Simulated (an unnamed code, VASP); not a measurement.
# WSe2 (2H-WSe2 bilayer, 2H (AA')): VASP beside the unnamed code

Wanted: the spread between two codes on one cell, functional and k mesh. The cell is taken from a series of runs on this material, whose earlier steps may have relaxed, scaled, displaced or heated it; both programs get it as it stands.

Method: plane waves, with VASP 6.6.1 beside it; PBE with D3(BJ), in the unnamed code.

### Step 1. Starting point

The cell holds 6 atoms: 4 Se and 2 W. Cell: a = 3.282 Å, b = 3.282 Å, c = 27.772 Å, α = 90.0°, β = 90.0°, γ = 120.0°. Vacuum lies along c.

### Step 2. The unnamed code: single point, PBE with D3(BJ)

The unnamed code runs on its default PAW (the set named soft_2) files.

With cell and atoms fixed, the geometry can't cause a difference; cores, projectors, grids and the points listed under the comparison can.

input.yaml

```yaml
crystal:
  lattice:
    - [3.2822667302, 0.0, 0.0]
    - [-1.6411333651, 2.8425263704, 0.0]
    - [0.0, 0.0, 27.7720183185]
  atoms:
    - { symbol: Se, position: [0.3333333333, 0.6666666667, 0.3240671923] }
    - { symbol: W, position: [0.0, 0.0, 0.3847428736] }
    - { symbol: Se, position: [0.3333333333, 0.6666666667, 0.4453928943] }
    - { symbol: Se, position: [0.0, 0.0, 0.5546071057] }
    - { symbol: W, position: [0.3333333333, 0.6666666667, 0.6152571264] }
    - { symbol: Se, position: [0.0, 0.0, 0.6759328077] }
kpoints:
  mp_grid: { grid: [18, 18, 1] }
  band_path:
    path: [[0, 0, 0], [0.5, 0, 0], [0.33333333, 0.33333333, 0], [0, 0, 0]]
    npoints: 16
hamiltonian:
  xc: pbe
  dispersion: d3bj
scf:
  occupations: { method: fermi_dirac, width: 0.02585 }
  convergence: { dr2_threshold: 1.0e-10 }
efield:
  axis: 3
  dipole_correction: true
  ramp_position: 0.97
  ramp_width: 0.06
  amplitude: 0
output:
  dos: { projected: true, e_range: [-6, 5] }
  write_potential: true
  write_density: true
  volumetric_format: npy
  elf: true
```

The run is started by

```
dft run input.yaml --threads 4 --pin off --max-ram 8192MiB --backend cpu --events-out ev --progress --plain --runs-dir out
```

Numbers of over 12 decimals in the logs are rounded to 6 here.

What it wrote:

```text
Engine: dft, x86_64-unknown-linux-gnu
Pseudopotentials: kind: paw
Pseudopotential: Se, paw, valence charge 16, recommended cutoff 420 eV (normal), Se.paw
Pseudopotential: W, paw, valence charge 14, recommended cutoff 420 eV (normal), W.paw
Functional definition: PBE
  parameter kappa = 0.804
  parameter beta = 0.066725
  exchange = pbe_x(kappa = kappa, mu = beta*pi^2/3)
  correlation = pbe_c(beta = beta)
Crystal: 6 atoms, lattice volume = 259.111 Å³
Basis set: ecut = 420 eV, 5181 PW (Γ)
Bands: 56, of which v1, the nominal top of the filled ones, is band 46 counted from 1 (45 counted from 0)
Symmetry: 6 space group operations
k-points: 37 of 324 (time reversal used)
Non-local potential: Se, projectors of the file, l = 0: 2, l = 1: 2, l = 2: 3, l = 3: 1
Non-local potential: W, projectors of the file, l = 0: 3, l = 1: 2, l = 2: 2, l = 3: 1
PAW form: soft (Blöchl's): semilocal exchange-correlation on the pseudo side does not see the compensation charge
PAW one-centre angular grid: Se, 590 points (default); XC on 64 Gauss nodes
PAW one-centre angular grid: W, 590 points (default); XC on 64 Gauss nodes
Initial density: superposition of atomic densities (neutral atoms: chi_scale 0, normalization atom), corrected by the library's trained network
Initial wavefunctions: pseudopotential atomic-orbital guess
Functional: x = pbe(κ = 0.804, μ = 0.219515), c = pbe(β = 0.066725)
SCF iter   1: F=—  HF=-42651.647168 eV  |F-HF|=—  |Δ(HF+E_count)|=         —  Δρ=3.26e-3  dr2=5.51e-2  ethr=1.77e-3  p=0.000 e·Å  D=2.62e-13 V/Å  ΔV_dip=-0.00 eV  dr2_dipole=2.94e-9  V_vac-E_F(+/−)=4.22/4.22 eV  ⟨swp⟩=9.2  Hψ=8511  notcnv=0  defer=5
efield: sawtooth ramp at fractional position 0.9700 (set: `efield.ramp_position`, or a place that a band, a saddle search or an elastic batch's reference lends), width 0.0600; the density the first Hamiltonian is built on has a dipole p = 0.000 e·Å; the dipole correction subtracts the counter field D = 2.62e-13 V/Å, which shifts the + side's vacuum level by -0.00 eV against the − side's; the planar-averaged density in the ramp window peaks in size at 1.2e-5 e/Å³
preconditioner: auto → Resta (q_TF=auto, 2.296 Å⁻¹)  ε∞=3.4  [insulator: Δε(μ)=1.260 eV  Ē_g=8.857 eV  σ=0.026 eV  W_gap=1.00  n_scr=50 (ndim 8)  ℏωp=13.8 eV  f_vac=0.534  D(μ)=0.00/eV (n_scr^D=0)  ε∞_Penn≈3.4  vacuum switching on, ρ_ref=5.7e-3 e/Å³]
SCF iter   2: F=—  HF=-42651.653185 eV  |F-HF|=—  |Δ(HF+E_count)|=   6.02e-3  Δρ=2.04e-3  dr2=4.02e-2  ethr=5.99e-5  p=-0.000 e·Å  D=-1.07e-5 V/Å  ΔV_dip=0.00 eV  dr2_dipole=3.52e-9  V_vac-E_F(+/−)=4.40/4.40 eV  ⟨swp⟩=3.1  Hψ=3461  notcnv=0  defer=105
SCF iter   3: F=—  HF=-42651.651219 eV  |F-HF|=—  |Δ(HF+E_count)|=   1.97e-3  Δρ=1.43e-3  dr2=1.88e-3  ethr=4.37e-5  p=-0.000 e·Å  D=-4.53e-6 V/Å  ΔV_dip=0.00 eV  dr2_dipole=1.14e-10  V_vac-E_F(+/−)=4.31/4.31 eV  ⟨swp⟩=2.0  Hψ=2504  notcnv=0  defer=105
SCF iter   4: F=—  HF=-42651.654199 eV  |F-HF|=—  |Δ(HF+E_count)|=   2.98e-3  Δρ=1.68e-4  dr2=6.43e-5  ethr=2.04e-6  p=0.000 e·Å  D=3.99e-6 V/Å  ΔV_dip=-0.00 eV  dr2_dipole=3.37e-10  V_vac-E_F(+/−)=4.31/4.31 eV  ⟨swp⟩=3.2  Hψ=3649  notcnv=0  defer=105
SCF iter   5: F=—  HF=-42651.654232 eV  |F-HF|=—  |Δ(HF+E_count)|=   3.27e-5  Δρ=5.02e-5  dr2=1.15e-5  ethr=6.99e-8  p=0.000 e·Å  D=4.80e-7 V/Å  ΔV_dip=-0.00 eV  dr2_dipole=1.78e-11  V_vac-E_F(+/−)=4.30/4.30 eV  ⟨swp⟩=2.7  Hψ=3496  notcnv=0  defer=105
SCF iter   6: F=—  HF=-42651.654228 eV  |F-HF|=—  |Δ(HF+E_count)|=   3.35e-6  Δρ=2.83e-5  dr2=4.07e-6  ethr=1.25e-8  p=0.000 e·Å  D=1.20e-6 V/Å  ΔV_dip=-0.00 eV  dr2_dipole=2.87e-11  V_vac-E_F(+/−)=4.30/4.30 eV  ⟨swp⟩=2.1  Hψ=2795  notcnv=0  defer=105
SCF iter   7: F=—  HF=-42651.654228 eV  |F-HF|=—  |Δ(HF+E_count)|=   5.81e-7  Δρ=1.09e-5  dr2=6.30e-7  ethr=4.43e-9  p=0.000 e·Å  D=3.86e-7 V/Å  ΔV_dip=-0.00 eV  dr2_dipole=7.69e-12  V_vac-E_F(+/−)=4.30/4.30 eV  ⟨swp⟩=2.0  Hψ=2299  notcnv=0  defer=105
SCF iter   8: F=—  HF=-42651.654228 eV  |F-HF|=—  |Δ(HF+E_count)|=   3.62e-7  Δρ=3.55e-6  dr2=8.65e-8  ethr=6.85e-10  p=-0.000 e·Å  D=-4.04e-7 V/Å  ΔV_dip=0.00 eV  dr2_dipole=1.83e-11  V_vac-E_F(+/−)=4.30/4.30 eV  ⟨swp⟩=2.0  Hψ=2525  notcnv=0  defer=105
SCF iter   9: F=—  HF=-42651.654228 eV  |F-HF|=—  |Δ(HF+E_count)|=   6.07e-8  Δρ=8.52e-7  dr2=8.13e-9  ethr=9.40e-11  p=0.000 e·Å  D=1.33e-6 V/Å  ΔV_dip=-0.00 eV  dr2_dipole=2.84e-10  V_vac-E_F(+/−)=4.30/4.30 eV  ⟨swp⟩=2.0  Hψ=3593  notcnv=0  defer=105
SCF iter  10: F=—  HF=-42651.654228 eV  |F-HF|=—  |Δ(HF+E_count)|=   2.79e-9  Δρ=6.09e-7  dr2=4.18e-9  ethr=8.84e-12  p=-0.000 e·Å  D=-2.08e-6 V/Å  ΔV_dip=0.00 eV  dr2_dipole=6.15e-10  V_vac-E_F(+/−)=4.30/4.30 eV  ⟨swp⟩=3.2  Hψ=3870  notcnv=0  defer=105
SCF iter  11: F=—  HF=-42651.654228 eV  |F-HF|=—  |Δ(HF+E_count)|=  1.53e-10  Δρ=1.64e-7  dr2=1.78e-10  ethr=4.54e-12  p=0.000 e·Å  D=5.50e-7 V/Å  ΔV_dip=-0.00 eV  dr2_dipole=3.86e-11  V_vac-E_F(+/−)=4.30/4.30 eV  ⟨swp⟩=2.0  Hψ=2242  notcnv=0  defer=105
SCF iter  12: F=—  HF=-42651.654228 eV  |F-HF|=—  |Δ(HF+E_count)|=  2.18e-10  Δρ=1.19e-7  dr2=1.35e-10  ethr=1.00e-12  p=-0.000 e·Å  D=-5.93e-7 V/Å  ΔV_dip=0.00 eV  dr2_dipole=4.12e-11  V_vac-E_F(+/−)=4.30/4.30 eV  ⟨swp⟩=11.4  Hψ=7187  notcnv=0
SCF iter  13: F=-42651.654228 eV  HF=-42651.654228 eV  |F-HF|=4.37e-11  |Δ(HF+E_count)|=  3.64e-11  Δρ=4.93e-8  dr2=1.17e-11  ethr=1.00e-12  p=-0.000 e·Å  D=-1.39e-7 V/Å  ΔV_dip=0.00 eV  dr2_dipole=2.30e-12  V_vac-E_F(+/−)=4.30/4.30 eV  ⟨swp⟩=1.3  Hψ=4242  notcnv=0
SCF 1 converged in 13 iterations: F = -42651.654228 eV  dr2 = 1.17e-11
  greatest PAW one-centre occupation: 1.000 electrons in one spin orbital (limit 2), on the Se atom at site 3 (counted from 0), in its partial waves of l = 2
NSCF: frozen V_eff on 49 k-points
efield: sawtooth ramp at fractional position 0.9700 (kept from the solve that this one continues, or follows in the run), width 0.0600; the density the first Hamiltonian is built on has a dipole p = -0.000 e·Å; the dipole correction subtracts the counter field D = -1.39e-7 V/Å, which shifts the + side's vacuum level by +0.00 eV against the − side's; the planar-averaged density in the ramp window peaks in size at 1.1e-5 e/Å³
WARN: The output density's exchange-correlation potential varies sharply where the density is thin. Do not read a vacuum level from v_tot or v_xc, or from such a field of the output density. On a cell that repeats whose density bears no net charge and no dipole along the vacuum's axis use v_es (v_loc + v_h of the components); under efield.dipole_correction with no amplitude use v_es + v_field, which holds any externa [...]
SCF converged after 13 iterations
Free energy (F): -42651.654228 eV
Harris-Foulkes:  -42651.654228 eV  (|F-HF|=4.37e-11)
Internal energy: -42651.654228 eV  (E = F + TS)
E sigma→0 (E₀):  -42651.654228 eV
Fermi energy:    4.013776 eV
Dipole field:    D = 0.000002 V/Å  (p = 0.000002 e·Å, saw-weighted, corrected)
Work function:   Φ+ = 4.3011 eV   Φ− = 4.3011 eV
Levels:          The Fermi level and band energies are counted from a zero that moves with the ramp; work functions are not
--- Per-component energies (eV) ---
  E_band       = -2547.325027
  E_kinetic    = 1378.867058
  E_local      = -130525.131900  (includes V_loc(G=0)·N_el)
  E_nonlocal   = -2379.777527
  E_hartree    = 64614.000605
  E_xc         = -952.915519
  E_vxc        = -873.354543  (∫ρ·V_xc dr)
  E_paw        = -24771.117960  (= ΣΔE_a)
  E_vpaw       = 624.073662  (= ΣTr[D̂ρ^β])
  E_aug_tail   = -0.002505  (compensation charges beyond the density's cutoff)
  E_efield     = 0.000000  (sawtooth field / dipole correction)
  E_vefield    = 0.000000  (∫n·V_field dr)
  E_ewald      = 49986.846009
  E_disp       = -2.422490  (pairwise vdW)
  E_smearing   = -0.000000  (= −TS)
  E_closure    = -0.000000  (closes the sum)
  Σ components = -42651.654228   (vs F -42651.654228, Δ=0.00e0)
--- Band table (eV; the first three rows and the last of 37) ---
  k-point 0: bands = [... 42 lower, 2.1035, 2.1035, 2.6546, 3.3929, 6.2037, 6.2037, 6.2552, 6.2552, ... 6 higher]
  k-point 1: bands = [... 42 lower, 2.0802, 2.1554, 2.6589, 3.3393, 6.1123, 6.1269, 6.1731, 6.2120, ... 6 higher]
  k-point 2: bands = [... 42 lower, 1.9849, 2.2040, 2.6477, 3.1547, 5.7070, 5.8254, 5.8991, 6.0235, ... 6 higher]
  k-point 36: bands = [... 42 lower, 0.8812, 0.8812, 3.1647, 3.3134, 4.9385, 4.9385, 5.6593, 6.3320, ... 6 higher]
```

Run time: 25 s. Hardware: 4 threads of Intel Xeon at 2.70GHz, shared host; peak memory 1 GiB.

The column dr2 measures how far the density is from self-consistency, as an energy; F and HF (Harris–Foulkes) agree once it is small.

### Step 3. VASP: single point, PBE with D3(BJ)

The same cell, functional, mesh and smearing now go to VASP, with its own data sets.

Lines of VASP's logs that name or quote its potential files are left out.

INCAR

```
SYSTEM = WSe2
PREC = Accurate
ENCUT = 520
EDIFF = 1E-06
NELM = 120
ISMEAR = -1
SIGMA = 0.02585
LREAL = .FALSE.
ALGO = Normal
GGA = PE
IVDW = 12
NBANDS = 24
LASPH = .TRUE.
LORBIT = 11
LWAVE = .FALSE.
LCHARG = .FALSE.
ISIF = 2
LDIPOL = .TRUE.
IDIPOL = 3
DIPOL = 0.5 0.5 0.5
LVHAR = .TRUE.
GGA_COMPAT = .FALSE.
EFERMI = MIDGAP
NELMDL = -8
KPAR = 2
```

POSCAR

```
WSe2
1.0
    3.2822667302      0.0000000000      0.0000000000
   -1.6411333651      2.8425263704      0.0000000000
    0.0000000000      0.0000000000     27.7720183185
Se W
4 2
Direct
    0.3333333333      0.6666666666      0.3240671923
    0.3333333333      0.6666666666      0.4453928943
    0.9999999999      1.0000000000      0.5546071057
    0.9999999999      1.0000000000      0.6759328077
    0.9999999999      1.0000000000      0.3847428736
    0.3333333333      0.6666666666      0.6152571264
```

KPOINTS

```
Automatic mesh
0
Gamma
18 18 1
0 0 0
```

The projector-augmented-wave data sets are Se and W (PBE family, release 64).

The run is started by

```
mpirun -np 2 vasp_std
```

What it wrote:

```text
[banner, memory and clock lines left out]
running    2 mpi-ranks, on    1 nodes
 distrk:  each k-point on    1 cores,    2 groups
 distr:  one band on    1 cores,    1 groups

 POSCAR found type information on POSCAR SeW
 POSCAR found :  2 types and       6 ions
 LDA part: xc-table for (Slater+PW92), standard interpolation
 POSCAR, INCAR and KPOINTS ok, starting setup
 FFT: planning ... GRIDC
 FFT: planning ... GRID_SOFT
 FFT: planning ... GRID
 WAVECAR not read
 entering main loop
       N       E                     dE             d eps       ncg     rms          rms(c)
DAV:   1     0.251649917526E+03    0.25165E+03   -0.13528E+04  1776   0.118E+03
DAV:   2    -0.181482512774E+02   -0.26980E+03   -0.26193E+03  2784   0.232E+02
DAV:   3    -0.446404660335E+02   -0.26492E+02   -0.26260E+02  2312   0.797E+01
DAV:   4    -0.453008254319E+02   -0.66036E+00   -0.65744E+00  2504   0.144E+01
DAV:   5    -0.453192929065E+02   -0.18467E-01   -0.18459E-01  2432   0.216E+00
DAV:   6    -0.453198960304E+02   -0.60312E-03   -0.60288E-03  2616   0.387E-01
DAV:   7    -0.453199221105E+02   -0.26080E-04   -0.26079E-04  2592   0.659E-02
DAV:   8    -0.453199225122E+02   -0.40165E-06   -0.40157E-06  2064   0.664E-03    0.310E+01
DAV:   9    -0.437345230912E+02    0.15854E+01   -0.82574E+00  2608   0.137E+01    0.121E+01
DAV:  10    -0.434959572115E+02    0.23857E+00   -0.46547E+00  2392   0.110E+01    0.768E+00
DAV:  11    -0.432749930606E+02    0.22096E+00   -0.71529E-01  2408   0.505E+00    0.678E-01
DAV:  12    -0.432733114316E+02    0.16816E-02   -0.75994E-02  2376   0.142E+00    0.351E-01
DAV:  13    -0.432715936400E+02    0.17178E-02   -0.83155E-03  2424   0.519E-01    0.252E-01
DAV:  14    -0.432713120377E+02    0.28160E-03   -0.10599E-03  2288   0.183E-01    0.111E-01
[...]
DAV:  20    -0.432714900967E+02   -0.24571E-04   -0.33308E-06  1944   0.618E-03    0.330E-03
DAV:  21    -0.432715069550E+02   -0.16858E-04   -0.95912E-07  1624   0.359E-03    0.164E-03
DAV:  22    -0.432715129210E+02   -0.59660E-05   -0.95433E-07  1656   0.291E-03    0.112E-03
DAV:  23    -0.432715171252E+02   -0.42042E-05   -0.12898E-07  1384   0.124E-03    0.680E-04
DAV:  24    -0.432715229997E+02   -0.58745E-05   -0.38148E-07  1496   0.137E-03    0.125E-03
DAV:  25    -0.432715241955E+02   -0.11959E-05   -0.31241E-08  1192   0.667E-04    0.648E-04
DAV:  26    -0.432715259103E+02   -0.17148E-05   -0.77901E-08  1344   0.843E-04    0.323E-04
DAV:  27    -0.432715261802E+02   -0.26989E-06   -0.15962E-08  1072   0.514E-04
   1 F= -.45693672E+02 E0= -.45693672E+02  d E =-.836597E-12
```

OUTCAR, selected parts (step 3):

```text
ion  position               nearest neighbor table
   1  0.333  0.667  0.324-   5 2.54   5 2.54   5 2.54
   2  0.333  0.667  0.445-   5 2.54   5 2.54   5 2.54
   3  1.000  0.000  0.555-   6 2.54   6 2.54   6 2.54
   4  1.000  0.000  0.676-   6 2.54   6 2.54   6 2.54
   5  1.000  0.000  0.385-   2 2.54   2 2.54   2 2.54   1 2.54   1 2.54   1 2.54
   6  0.333  0.667  0.615-   3 2.54   3 2.54   3 2.54   4 2.54   4 2.54   4 2.54

  LATTYP: Found a hexagonal cell.
 ALAT       =     3.2822667302
 C/A-ratio  =     8.4612313993

 Subroutine GETGRP returns: Found 12 space group operations
 (whereof  6 operations were pure point group operations)

The static configuration has the point symmetry C_3v.
 The point group associated with its full space group is D_3d.

 Found     37 irreducible k-points:

   k-points           NKPTS =     37   k-points in BZ     NKDIM =     37   number of bands    NBANDS=     24

   dimension x,y,z NGX =    24 NGY =   24 NGZ =  210
   dimension x,y,z NGXF=    48 NGYF=   48 NGZF=  420

   ENCUT  =  520.0 eV  38.22 Ry    6.18 a.u.   6.10  6.10 51.64*2*pi/ulx,y,z

   NELECT =      36.0000    total number of electrons

 k-points in reciprocal lattice and weights: Automatic mesh
   0.00000000  0.00000000  0.00000000       0.003
   0.05555556 -0.00000000  0.00000000       0.019
   0.11111111 -0.00000000  0.00000000       0.019
   0.16666667 -0.00000000  0.00000000       0.019
   0.22222222  0.00000000  0.00000000       0.019
   0.27777778 -0.00000000  0.00000000       0.019
   0.33333333 -0.00000000  0.00000000       0.019
   0.38888889 -0.00000000  0.00000000       0.019
   0.44444444  0.00000000  0.00000000       0.019
[...]
0.33333333  0.27777778  0.00000000       0.037
   0.33333333  0.33333333  0.00000000       0.006

 dipolmoment           0.000000      0.000000      0.000000 electrons x Angstroem

 average (electrostatic) potential at core
       1 -58.5925       2 -58.6154       3 -58.6154       4 -58.5925       5 -46.0714
       6 -46.0714

 E-fermi :   0.4374

 k-point     1 :       0.0000    0.0000    0.0000
  band No.  band energies     occupation
    ...
     14      -1.5231      2.00000
     15      -1.4887      2.00000
     16      -1.4887      2.00000
     17      -0.9441      2.00000
     18      -0.2039      2.00000
     19       2.6167      0.00000
     20       2.6167      0.00000
     21       2.6697      0.00000
     22       2.6698      0.00000
     23       2.7631      0.00000
    ...

 k-point     2 :       0.0556   -0.0000    0.0000
  band No.  band energies     occupation
    ...
     14      -1.5707      2.00000
     15      -1.5109      2.00000
     16      -1.4324      2.00000
     17      -0.9397      2.00000
     18      -0.2571      2.00000
     19       2.5229      0.00000
     20       2.5389      0.00000
     21       2.5864      0.00000
     22       2.6255      0.00000
     23       2.6313      0.00000
    ...

 k-point     3 :       0.1111   -0.0000    0.0000
  band No.  band energies     occupation
    ...
     14      -1.7883      2.00000
     15      -1.6029      2.00000
     16      -1.3794      2.00000
     17      -0.9508      2.00000
     18      -0.4410      2.00000
     19       2.1176      0.00000
     20       2.2341      0.00000
     21       2.3050      0.00000
     22       2.4296      0.00000
     23       2.4849      0.00000
    ...

 Edisp (eV)   -2.42215

  Total      -0.33159    -0.33159    -0.33584     0.00000     0.00000    -0.00000
  in kB      -2.05034    -2.05034    -2.07661     0.00000     0.00000    -0.00000
  external pressure =       -2.06 kB  Pullay stress =        0.00 kB

  energy-cutoff  :      520.00
  volume of cell :      259.11
      direct lattice vectors                 reciprocal lattice vectors
     3.282266730  0.000000000  0.000000000     0.304667500  0.175899863  0.000000000
    -1.641133365  2.842526370  0.000000000     0.000000000  0.351799727  0.000000000
     0.000000000  0.000000000 27.772018318     0.000000000  0.000000000  0.036007466

 POSITION                                       TOTAL-FORCE (eV/Angst)
 -----------------------------------------------------------------------------------
     -0.00000      1.89502      9.00000         0.000000      0.000000      0.045774
     -0.00000      1.89502     12.36946        -0.000000     -0.000000     -0.044079
      3.28227      0.00000     15.40256         0.000000      0.000000      0.044079
      3.28227      0.00000     18.77202         0.000000      0.000000     -0.045774
      3.28227      0.00000     10.68509         0.000000      0.000000     -0.001121
     -0.00000      1.89502     17.08693        -0.000000      0.000000      0.001121
 -----------------------------------------------------------------------------------
    total drift:                                0.000000      0.000000     -0.000000

  FREE ENERGIE OF THE ION-ELECTRON SYSTEM (eV)
  ---------------------------------------------------
  free  energy   TOTEN  =       -45.6936724968 eV

  energy  without entropy=      -45.6936724968  energy(sigma->0) =      -45.69367250

 vacuum level on the upper side and lower side of the slab         4.730         4.730

 total charge
# of ion       s       p       d       tot
------------------------------------------
    1        1.475   2.351   0.068   3.893
    2        1.477   2.349   0.070   3.896
    3        1.477   2.349   0.070   3.896
    4        1.475   2.351   0.068   3.893
    5        0.537   0.621   4.180   5.338
    6        0.537   0.621   4.180   5.338
--------------------------------------------------
tot          6.978  10.641   8.637  26.256

[... 3 further parts left out ...]
```

This run has no spin polarisation, so a moment on W, if there is one, isn't seen.

### Step 4. Side by side

Known differences besides the potentials themselves: the data sets hold 92 valence electrons in the unnamed code (on its default PAW (the set named soft_2) files) and 36 in VASP; the cutoff is 420 eV in the unnamed code and 520 eV in VASP. Total energies have different zeros and are not compared.

The two programs side by side:

```tsv
quantity	unnamed code	VASP	difference
gap on the k mesh (eV)	1.284	1.283	+0.001
```

A gap on the mesh is an upper bound, since the band edges may lie between its points; neither run holds spin-orbit coupling, which can move the band edges of a compound of W. Where the cell holds vacuum, a pressure given here is an average over it and none of the material.

### Step 5. Summary of results

| Property | Result |
| --- | --- |
| difference in gap on the k mesh (single point, PBE with D3(BJ)) | 0.0013 eV |

What this shows: The difference in gap on the k mesh is 0.0013 eV (single point, PBE with D3(BJ)), within the 0.08 eV picked in this series as the mark of a large difference. The data sets hold unlike numbers of valence electrons (92 in the unnamed code and 36 in VASP), so part of the differences may come from the potentials. How closely two codes agree says nothing of how well the functional describes the real material.

[Lines on the potential files, build, host, timing and source positions are cut from VASP's logs without a mark.]

[Logs are printed without paths, hosts, clocks, repeated set-up lines and the standing remarks that a program may print on its own settings, such as how far it seeks lower states.]

[Hosts, paths, dates, database ids (printed as entryN), source tags and the programs' standing remarks are cut or masked in the printed files.]

[VASP runs that did not converge can be left out without a line of their own.]
